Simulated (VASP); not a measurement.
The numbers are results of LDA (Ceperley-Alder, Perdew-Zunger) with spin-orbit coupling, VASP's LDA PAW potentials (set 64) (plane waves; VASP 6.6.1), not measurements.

Input for VASP

**KPOINTS**
```
K-points
0
gamma
  5 5 5
0 0 0
```

POSCAR:
```
Na2Te
1
    0.0000000000     3.5552436960     3.5552436960
    3.5552436960     0.0000000000     3.5552436960
    3.5552436960     3.5552436960     0.0000000000
Na Te
2 1
Direct
  0.2500000000   0.2500000000   0.2500000000
  0.7500000000   0.7500000000   0.7500000000
  0.0000000000   0.0000000000   0.0000000000
```

File KPOINTS_OPT:
```
k-points along high-symmetry lines
8
Line-mode
Reciprocal
  0.000000   0.000000   0.000000 ! GAMMA
  0.500000   0.000000   0.500000 ! X

  0.500000   0.000000   0.500000 ! X
  0.625000   0.250000   0.625000 ! U

  0.375000   0.375000   0.750000 ! K
  0.000000   0.000000   0.000000 ! GAMMA

  0.000000   0.000000   0.000000 ! GAMMA
  0.500000   0.500000   0.500000 ! L

  0.500000   0.500000   0.500000 ! L
  0.500000   0.250000   0.750000 ! W

  0.500000   0.250000   0.750000 ! W
  0.500000   0.000000   0.500000 ! X
```

**INCAR**
```
! general
SYSTEM     = Na2Te
PREC       = Accurate
ENCUT      = 400
LREAL      = .FALSE.   ! projection in real space or not
LASPH      = .TRUE.

! electronic loop
EDIFF      = 1E-6   ! SCF stop (eV)
NELM       = 100   ! most electronic steps
ALGO       = Normal   ! blocked Davidson
LMAXMIX    = 4

! smearing
ISMEAR     = 0   ! Gaussian
SIGMA      = 0.05

! functional
GGA_COMPAT = .FALSE.

! spin
MAGMOM     = 0 0 0 0 0 0 0 0 0
LSORBIT    = .TRUE.

! output
LWAVE      = .FALSE.
LCHARG     = .FALSE.
```

POTCAR, in this order: Na_pv Te (LDA.64 set). Program: vasp_ncl.

Output of the run:

File OSZICAR:
```
       N       E                     dE             d eps       ncg     rms          rms(c)
DAV:   1     0.145369211098E+03    0.14537E+03   -0.87172E+03   584   0.113E+03
DAV:   2     0.664003964712E+00   -0.14471E+03   -0.14125E+03   628   0.326E+02
DAV:   3    -0.967198606972E+01   -0.10336E+02   -0.10296E+02   656   0.101E+02
DAV:   4    -0.993985723371E+01   -0.26787E+00   -0.26762E+00   676   0.162E+01
DAV:   5    -0.994741724839E+01   -0.75600E-02   -0.75597E-02   804   0.260E+00    0.366E+00
DAV:   6    -0.964275229380E+01    0.30466E+00   -0.41596E-01   588   0.362E+00    0.220E+00
DAV:   7    -0.958646548997E+01    0.56287E-01   -0.15796E-01   608   0.185E+00    0.174E+00
DAV:   8    -0.958511685221E+01    0.13486E-02   -0.64994E-03   752   0.554E-01    0.801E-01
DAV:   9    -0.958507665595E+01    0.40196E-04   -0.47258E-03   580   0.612E-01    0.424E-01
DAV:  10    -0.958487750891E+01    0.19915E-03   -0.20878E-04   612   0.168E-01    0.165E-01
DAV:  11    -0.958489586769E+01   -0.18359E-04   -0.14511E-05   624   0.395E-02    0.114E-01
DAV:  12    -0.958492830824E+01   -0.32441E-04   -0.40080E-05   584   0.677E-02    0.188E-02
DAV:  13    -0.958492831417E+01   -0.59281E-08   -0.11774E-06   476   0.182E-02
   1 F= -.95849283E+01 E0= -.95849283E+01  d E =-.540840E-18  mag=    -0.0000     0.0000     0.0000
       N       E                     dE             ncg
       N       E                     dE             ncg
       N       E                     dE             ncg
       N       E                     dE             ncg
       N       E                     dE             ncg
```

OUTCAR:
```
------------------------ aborting loop because EDIFF is reached ----------------------------------------
  FORCE on cell =-STRESS in cart. coord.  units (eV):
  Direction    XX          YY          ZZ          XY          YZ          ZX
  --------------------------------------------------------------------------------------
  Total       -0.0135248     -0.0135248     -0.0135248     -0.0000000     -0.0000000      0.0000000
  in kB       -0.2411032     -0.2411032     -0.2411032     -0.0000000     -0.0000000      0.0000000
  external PRESSURE =      -0.2411032 kB  Pullay stress =       0.0000000 kB
  volume of cell :       89.87
      direct lattice vectors                 reciprocal lattice vectors
     0.000000000  3.555243696  3.555243696    -0.140637335  0.140637335  0.140637335
     3.555243696  0.000000000  3.555243696     0.140637335 -0.140637335  0.140637335
     3.555243696  3.555243696  0.000000000     0.140637335  0.140637335 -0.140637335
 POSITION                                       TOTAL-FORCE (eV/Angst)
 -----------------------------------------------------------------------------------
      1.77762      1.77762      1.77762         0.000000      0.000000      0.000000
      5.33287      5.33287      5.33287        -0.000000     -0.000000     -0.000000
      0.00000      0.00000      0.00000        -0.000000      0.000000     -0.000000
 -----------------------------------------------------------------------------------
    total drift:                                0.000000      0.000000      0.000000
  FREE ENERGIE OF THE ION-ELECTRON SYSTEM (eV)
  ---------------------------------------------------
  free  energy   TOTEN  =        -9.5849283142 eV

  energy  without entropy=       -9.5849283142  energy(sigma->0) =       -9.58492831

 Ion:    1  E_soc:     -0.0008242

 Ion:    2  E_soc:     -0.0008242

 Ion:    3  E_soc:     -0.1920273
```
(Selected blocks of OUTCAR.)

**OUTCAR**
```
 val. band max:        1.1861955543   @ k =   0.0000   0.0000   0.0000

 cond. band min:       3.0127455918   @ k =   0.0000   0.0000   0.0000


 Fermi energy:         1.4792736022

 k-point     1 :       0.0000    0.0000    0.0000
  band No.  band energies     occupation
      1     -22.0352      1.00000
      2     -22.0352      1.00000
      3     -22.0094      1.00000
      4     -22.0094      1.00000
      5     -21.8576      1.00000
      6     -21.8576      1.00000
      7     -21.8576      1.00000
      8     -21.8576      1.00000
      9     -21.8311      1.00000
     10     -21.8311      1.00000
     11     -21.8311      1.00000
     12     -21.8311      1.00000
     13      -8.4126      1.00000
     14      -8.4126      1.00000
     15       0.4175      1.00000
     16       0.4175      1.00000
     17       1.1862      1.00000
     18       1.1862      1.00000
     19       1.1862      1.00000
     20       1.1862      1.00000
     21       3.0127      0.00000
     22       3.0127      0.00000
     23       6.6965      0.00000
     24       6.6965      0.00000
     25       6.6965      0.00000
     26       6.6965      0.00000
     27       6.7110      0.00000
     28       6.7110      0.00000

 k-point     2 :       0.2000    0.0000    0.0000
  band No.  band energies     occupation
      1     -22.0329      1.00000
      2     -22.0329      1.00000
      3     -22.0123      1.00000
      4     -22.0123      1.00000
      5     -21.8555      1.00000
      6     -21.8555      1.00000
      7     -21.8550      1.00000
      8     -21.8550      1.00000
      9     -21.8343      1.00000
     10     -21.8343      1.00000
     11     -21.8337      1.00000
     12     -21.8337      1.00000
     13      -8.3194      1.00000
     14      -8.3194      1.00000
     15      -0.1442      1.00000
     16      -0.1442      1.00000
     17       0.7109      1.00000
     18       0.7109      1.00000
     19       1.1022      1.00000
     20       1.1022      1.00000
...
```

The structure comes from a computed database's Na2Te entry (Fm-3m); how it stands against other phases isn't given here. It was relaxed first, which changed the volume by -6 %.
